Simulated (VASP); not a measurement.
Method: PBE GGA, VASP's PBE PAW potentials (set 64) (plane waves; VASP 6.6.1).

The input files of a VASP run:

### KPOINTS
```
K-points
0
G
 6 8 1
```

File POSCAR:
```
BN(110) slab
1
    3.6253959276     0.0000000000     0.0000000000
    0.0000000000     2.5635420309     0.0000000000
   -0.0000000000    -0.0000000000    30.4243888146
B N
12 12
Direct
  0.0000000000   0.0000000000   0.7317130000
  0.5000000000   0.5000000000   0.6895840000
  0.0000000000   0.0000000000   0.6474540000
  0.5000000000   0.5000000000   0.6053240000
  0.0000000000   0.0000000000   0.5631950000
  0.5000000000   0.5000000000   0.5210650000
  1.0000000000   0.0000000000   0.4789350000
  0.5000000000   0.5000000000   0.4368050000
  1.0000000000   0.0000000000   0.3946760000
  0.5000000000   0.5000000000   0.3525460000
  1.0000000000   0.0000000000   0.3104160000
  0.5000000000   0.5000000000   0.2682870000
  0.2500000000   0.0000000000   0.6895840000
  0.7500000000   0.5000000000   0.7317130000
  0.2500000000   0.0000000000   0.6053240000
  0.7500000000   0.5000000000   0.6474540000
  0.2500000000   0.0000000000   0.5210650000
  0.7500000000   0.5000000000   0.5631950000
  0.2500000000   0.0000000000   0.4368050000
  0.7500000000   0.5000000000   0.4789350000
  0.2500000000   0.0000000000   0.3525460000
  0.7500000000   0.5000000000   0.3946760000
  0.2500000000   0.0000000000   0.2682870000
  0.7500000000   0.5000000000   0.3104160000
```

INCAR:
```
# general
SYSTEM=BN(110) slab
PREC  =Normal
ENCUT =450
LREAL =Auto   # projection in real space or not
LASPH =.True.

# electronic loop
EDIFF =1E-5   # SCF stop (eV)
NELM  =100   # most electronic steps
NELMIN=4
ALGO  =Normal   # blocked Davidson

# smearing
ISMEAR=0
SIGMA =0.05

# functional
GGA   =PE   # PBE

# ions
IBRION=2   # conjugate gradients
NSW   =50   # most ionic steps
ISIF  =2
EDIFFG=-0.03

# output
LWAVE =.True.
LCHARG=.False.

# other
LDIPOL=.True.
IDIPOL=3
DIPOL =0.5 0.5 0.5
```

POTCAR, in this order: B N (PBE.64 set). Program: vasp_std.

The resulting files:

**OSZICAR**
```
...
DAV:   5    -0.206226664255E+03    0.37177E-04   -0.97561E-05  2800   0.106E-01    0.139E-02
DAV:   6    -0.206226668922E+03   -0.46676E-05   -0.73915E-05  2936   0.510E-02
  11 F= -.20622667E+03 E0= -.20622667E+03  d E =-.297636E-02
       N       E                     dE             d eps       ncg     rms          rms(c)
DAV:   1    -0.206226761833E+03   -0.97578E-04   -0.20905E-02  2525   0.643E-01    0.316E-02
DAV:   2    -0.206226777557E+03   -0.15724E-04   -0.39910E-04  2955   0.102E-01    0.223E-02
DAV:   3    -0.206226774157E+03    0.34000E-05   -0.46226E-05  2624   0.397E-02    0.142E-02
DAV:   4    -0.206226772303E+03    0.18540E-05   -0.73452E-06  1880   0.169E-02
  12 F= -.20622677E+03 E0= -.20622677E+03  d E =-.307974E-02
       N       E                     dE             d eps       ncg     rms          rms(c)
DAV:   1    -0.206228036542E+03   -0.12624E-02   -0.58579E-01  2440   0.343E+00    0.140E-01
DAV:   2    -0.206228728261E+03   -0.69172E-03   -0.10387E-02  2984   0.429E-01    0.920E-02
DAV:   3    -0.206228596684E+03    0.13158E-03   -0.34515E-04  3056   0.120E-01    0.553E-02
DAV:   4    -0.206228552139E+03    0.44545E-04   -0.27497E-04  2952   0.117E-01    0.136E-02
DAV:   5    -0.206228564721E+03   -0.12582E-04   -0.14840E-04  2888   0.551E-02    0.211E-02
DAV:   6    -0.206228564426E+03    0.29495E-06   -0.49425E-06  1848   0.108E-02
  13 F= -.20622856E+03 E0= -.20622856E+03  d E =-.179212E-02
       N       E                     dE             d eps       ncg     rms          rms(c)
DAV:   1    -0.206228580011E+03   -0.15290E-04   -0.10356E-02  2570   0.456E-01    0.251E-02
DAV:   2    -0.206228593762E+03   -0.13751E-04   -0.20716E-04  2984   0.599E-02    0.134E-02
DAV:   3    -0.206228591095E+03    0.26677E-05   -0.59960E-06  1920   0.192E-02    0.735E-03
DAV:   4    -0.206228590919E+03    0.17598E-06   -0.81160E-06  1920   0.203E-02
  14 F= -.20622859E+03 E0= -.20622859E+03  d E =-.181862E-02
       N       E                     dE             d eps       ncg     rms          rms(c)
DAV:   1    -0.206229234321E+03   -0.64323E-03   -0.26214E-01  2450   0.229E+00    0.103E-01
DAV:   2    -0.206229578805E+03   -0.34448E-03   -0.48652E-03  2992   0.306E-01    0.666E-02
DAV:   3    -0.206229531469E+03    0.47337E-04   -0.20102E-04  3011   0.815E-02    0.405E-02
DAV:   4    -0.206229511780E+03    0.19689E-04   -0.85103E-05  2931   0.513E-02    0.160E-02
DAV:   5    -0.206229509538E+03    0.22414E-05   -0.19748E-05  2072   0.270E-02
  15 F= -.20622951E+03 E0= -.20622951E+03  d E =-.918620E-03
       N       E                     dE             d eps       ncg     rms          rms(c)
DAV:   1    -0.206229513103E+03   -0.13229E-05   -0.14985E-03  2662   0.174E-01    0.108E-02
DAV:   2    -0.206229515703E+03   -0.26007E-05   -0.32076E-05  2488   0.249E-02    0.621E-03
DAV:   3    -0.206229515936E+03   -0.23260E-06   -0.21553E-06  1768   0.768E-03    0.355E-03
DAV:   4    -0.206229516753E+03   -0.81684E-06   -0.99641E-07  1723   0.510E-03
  16 F= -.20622952E+03 E0= -.20622952E+03  d E =-.925834E-03
       N       E                     dE             d eps       ncg     rms          rms(c)
DAV:   1    -0.206230196996E+03   -0.68106E-03   -0.26802E-01  2440   0.234E+00    0.900E-02
DAV:   2    -0.206230518263E+03   -0.32127E-03   -0.42328E-03  2984   0.271E-01    0.586E-02
DAV:   3    -0.206230480417E+03    0.37846E-04   -0.11452E-04  3016   0.655E-02    0.341E-02
DAV:   4    -0.206230472618E+03    0.77989E-05   -0.92582E-05  2936   0.571E-02
  17 F= -.20623047E+03 E0= -.20623047E+03  d E =-.955866E-03
       N       E                     dE             d eps       ncg     rms          rms(c)
DAV:   1    -0.206230610804E+03   -0.13039E-03   -0.33005E-02  2480   0.819E-01    0.361E-02
DAV:   2    -0.206230652202E+03   -0.41398E-04   -0.52939E-04  2976   0.955E-02    0.217E-02
DAV:   3    -0.206230648312E+03    0.38901E-05   -0.14107E-05  2016   0.238E-02    0.119E-02
DAV:   4    -0.206230648335E+03   -0.22890E-07   -0.12742E-05  1856   0.204E-02
  18 F= -.20623065E+03 E0= -.20623065E+03  d E =-.113158E-02
       N       E                     dE             d eps       ncg     rms          rms(c)
DAV:   1    -0.206230606691E+03    0.41621E-04   -0.12999E-01  2450   0.163E+00    0.638E-02
DAV:   2    -0.206230764826E+03   -0.15813E-03   -0.20628E-03  2992   0.189E-01    0.407E-02
DAV:   3    -0.206230747297E+03    0.17529E-04   -0.56677E-05  2672   0.457E-02    0.236E-02
DAV:   4    -0.206230744029E+03    0.32672E-05   -0.45064E-05  2720   0.395E-02
  19 F= -.20623074E+03 E0= -.20623074E+03  d E =-.122728E-02
       N       E                     dE             d eps       ncg     rms          rms(c)
DAV:   1    -0.206231122662E+03   -0.37536E-03   -0.12434E-01  2440   0.160E+00    0.637E-02
DAV:   2    -0.206231279609E+03   -0.15695E-03   -0.20676E-03  3000   0.189E-01    0.408E-02
DAV:   3    -0.206231263211E+03    0.16398E-04   -0.58776E-05  2619   0.440E-02    0.240E-02
DAV:   4    -0.206231257911E+03    0.53004E-05   -0.36416E-05  2440   0.389E-02
  20 F= -.20623126E+03 E0= -.20623126E+03  d E =-.513881E-03
       N       E                     dE             d eps       ncg     rms          rms(c)
DAV:   1    -0.206231378548E+03   -0.11534E-03   -0.29643E-02  2500   0.780E-01    0.324E-02
DAV:   2    -0.206231415918E+03   -0.37370E-04   -0.48727E-04  3000   0.919E-02    0.200E-02
DAV:   3    -0.206231412265E+03    0.36527E-05   -0.13363E-05  1928   0.216E-02    0.114E-02
DAV:   4    -0.206231411367E+03    0.89786E-06   -0.94705E-06  1864   0.197E-02
  21 F= -.20623141E+03 E0= -.20623141E+03  d E =-.667338E-03
       N       E                     dE             d eps       ncg     rms          rms(c)
DAV:   1    -0.206231396996E+03    0.15269E-04   -0.11787E-01  2450   0.156E+00    0.604E-02
DAV:   2    -0.206231546252E+03   -0.14926E-03   -0.19520E-03  3008   0.184E-01    0.388E-02
DAV:   3    -0.206231530348E+03    0.15904E-04   -0.51995E-05  2499   0.418E-02    0.231E-02
DAV:   4    -0.206231525050E+03    0.52989E-05   -0.36039E-05  2456   0.390E-02
  22 F= -.20623153E+03 E0= -.20623153E+03  d E =-.781020E-03
       N       E                     dE             d eps       ncg     rms          rms(c)
DAV:   1    -0.206231519406E+03    0.10943E-04   -0.52166E-03  2530   0.329E-01    0.116E-02
DAV:   2    -0.206231525342E+03   -0.59359E-05   -0.87239E-05  2856   0.395E-02    0.877E-03
DAV:   3    -0.206231524485E+03    0.85668E-06   -0.23507E-06  1706   0.974E-03    0.550E-03
DAV:   4    -0.206231524137E+03    0.34812E-06   -0.26049E-06  1745   0.113E-02
  23 F= -.20623152E+03 E0= -.20623152E+03  d E =-.780108E-03
       N       E                     dE             d eps       ncg     rms          rms(c)
DAV:   1    -0.206231525867E+03   -0.13817E-05   -0.98528E-04  2556   0.143E-01    0.519E-03
DAV:   2    -0.206231526902E+03   -0.10348E-05   -0.14205E-05  1838   0.168E-02    0.347E-03
DAV:   3    -0.206231526886E+03    0.16058E-07   -0.17045E-06  1587   0.636E-03    0.204E-03
DAV:   4    -0.206231526903E+03   -0.17339E-07   -0.53330E-07  1691   0.421E-03
  24 F= -.20623153E+03 E0= -.20623153E+03  d E =-.782873E-03
       N       E                     dE             d eps       ncg     rms          rms(c)
DAV:   1    -0.206231741031E+03   -0.21415E-03   -0.15775E-02  2470   0.571E-01    0.254E-02
DAV:   2    -0.206231763285E+03   -0.22253E-04   -0.29975E-04  2952   0.746E-02    0.160E-02
DAV:   3    -0.206231759366E+03    0.39186E-05   -0.63576E-06  1912   0.214E-02    0.100E-02
DAV:   4    -0.206231758051E+03    0.13147E-05   -0.12678E-05  2000   0.284E-02
  25 F= -.20623176E+03 E0= -.20623176E+03  d E =-.231148E-03
```

### OUTCAR
```
------------------------ aborting loop because EDIFF is reached ----------------------------------------
  FORCE on cell =-STRESS in cart. coord.  units (eV):
  Direction    XX          YY          ZZ          XY          YZ          ZX
  --------------------------------------------------------------------------------------
  Total        1.0664338     -3.8693745     -2.0188370      0.0000000      0.0000000      0.0000000
  in kB        6.0426403    -21.9246972    -11.4391590      0.0000000      0.0000000      0.0000000
  external PRESSURE =      -9.1070720 kB  Pullay stress =       0.0000000 kB
  volume of cell :      282.76
      direct lattice vectors                 reciprocal lattice vectors
     3.625395928  0.000000000  0.000000000     0.275831942  0.000000000  0.000000000
     0.000000000  2.563542031  0.000000000     0.000000000  0.390085276  0.000000000
     0.000000000  0.000000000 30.424388815     0.000000000  0.000000000  0.032868368
  FREE ENERGIE OF THE ION-ELECTRON SYSTEM (eV)
  ---------------------------------------------------
  free  energy   TOTEN  =      -206.2317580513 eV

  energy  without entropy=     -206.2317580513  energy(sigma->0) =     -206.23175805

 reached required accuracy - stopping structural energy minimisation
```
(Selected blocks of OUTCAR.)

CONTCAR:
```
BN(110) slab
   1.00000000000000
     3.6253959276000001    0.0000000000000000    0.0000000000000000
     0.0000000000000000    2.5635420308999999    0.0000000000000000
     0.0000000000000000    0.0000000000000000   30.4243888146000003
  B               N
    12    12
Direct
     0.9508827777638597    0.0000000000000000    0.7247882011314998
     0.5002412049613618    0.5000000000000000    0.6917093498574233
     0.0010848427088794    0.0000000000000000    0.6472388968409979
     0.5034029006144957    0.5000000000000000    0.6056161748601472
     0.0031157734359294    0.0000000000000000    0.5632837179631546
     0.5038531346620339    0.5000000000000000    0.5211003892234264
     0.0038531346620339    0.0000000000000000    0.4788996107765736
     0.5031157734359296    0.5000000000000000    0.4367162820368451
     0.0034029006144955    0.0000000000000000    0.3943838251398527
     0.5010848427088792    0.5000000000000000    0.3527611031590023
     0.0002412049613619    0.0000000000000000    0.3082906501425768
     0.4508827777638597    0.5000000000000000    0.2752117988685001
     0.2573833301350902    0.0000000000000000    0.6908945039818106
     0.7675671000081006    0.5000000000000000    0.7319219288733789
     0.2534420502658510    0.0000000000000000    0.6055603662131169
     0.7520685217105501    0.5000000000000000    0.6475923878900143
     0.2537270700936970    0.0000000000000000    0.5211245252073734
     0.7532312936401513    0.5000000000000000    0.5632987787186539
     0.2532312936401514    0.0000000000000000    0.4367012212813462
     0.7537270700936969    0.5000000000000000    0.4788754747926268
     0.2520685217105498    0.0000000000000000    0.3524076121099857
     0.7534420502658509    0.5000000000000000    0.3944396337868830
     0.2675671000081008    0.0000000000000000    0.2680780711266211
     0.7573833301350902    0.5000000000000000    0.3091054960181895
```

At this cut-off the stress carries a Pulay error, which pulls relaxed volumes low.

The cell is a thin slab with vacuum, built from BN (zinc blende): (110) face.
